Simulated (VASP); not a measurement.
# GaF: relaxation of cell and atoms with RPBE+D3

Crystal: GaF.

```
Ga F
1.0
     0.00000    2.57696    2.57696
     2.57696    0.00000    2.57696
     2.57696    2.57696    0.00000
Ga F
1 1
Direct
  0.25000 0.25000 0.25000
  0.00000 0.00000 0.00000
```

The cell was built by a generator and needn't be a form met in nature.

```
Program                : VASP 6.6.1
Task                   : relaxation of cell and atoms
Functional             : RPBE
Dispersion             : D3
Potentials or basis    : VASP PAW PBE potentials, release 64 (Ga_d, F)
Cutoff                 : 600 eV
k mesh                 : 9 × 9 × 9
Occupations            : fermi-dirac, width 0.05 eV
Spin                   : no spin polarisation
Further INCAR settings : ALGO = Normal; EDIFF = 1e-06; IBRION = 2; EDIFFG = -0.005; NSW = 40; ISIF = 3
```

The relaxed volume is 25.03 Å³/atom, the relaxed cell is a = 4.137 Å, b = 4.137 Å, c = 4.137 Å, α = 60.00°, β = 60.00°, γ = 60.00° and the space group after relaxing (to 0.05 Å) is F-43m (No. 216). The energy gained by relaxing is 402.9 meV/atom and the ionic steps are 6. The pressure after relaxing is 0.0 GPa. The band gap on the k mesh is 2.81 eV, indirect (least direct gap 2.84 eV). The dispersion energy per atom is -0.233 eV.

The path:
| step | energy change (eV) | largest force (eV/Å) | pressure (GPa) | volume (Å³) |
| --- | --- | --- | --- | --- |
| 1 | 0.0000 | 0.0000 | 16.65 | 34.23 |
| 2 | -0.6308 | 0.0000 | 5.09 | 43.81 |
| 3 | -0.7971 | 0.0000 | -1.50 | 51.81 |
| 4 | -0.8053 | 0.0000 | 0.49 | 49.66 |
| 5 | -0.8058 | 0.0000 | -0.08 | 50.17 |
| 6 | -0.8059 | 0.0000 | 0.02 | 50.07 |

Final structure:
```
Ga F
1.0
     0.00000    2.92534    2.92534
     2.92534    0.00000    2.92534
     2.92534    2.92534    0.00000
Ga F
1 1
Direct
  0.25000 0.25000 0.25000
  0.00000 0.00000 0.00000
```

Levels at points of the mesh, in eV from the valence-band top:
```tsv
k point	band 8	band 9	band 10	band 11	band 12	band 13
(0.00, 0.00, 0.00)	-2.70	-2.70	-2.70	6.48	6.48	6.48
```

Run time: 100 s on 1 thread of AMD EPYC 7R13 Processor (Zen 3), with other jobs on the host, peak memory 0.16 GiB.

Caveat: the volume moved by over 15 % at a fixed basis, so the end points are rough; the PAW data sets were made with another functional, which shifts forces and pressure a little; an odd mesh through Γ misses points on the zone boundary, where band edges often lie.
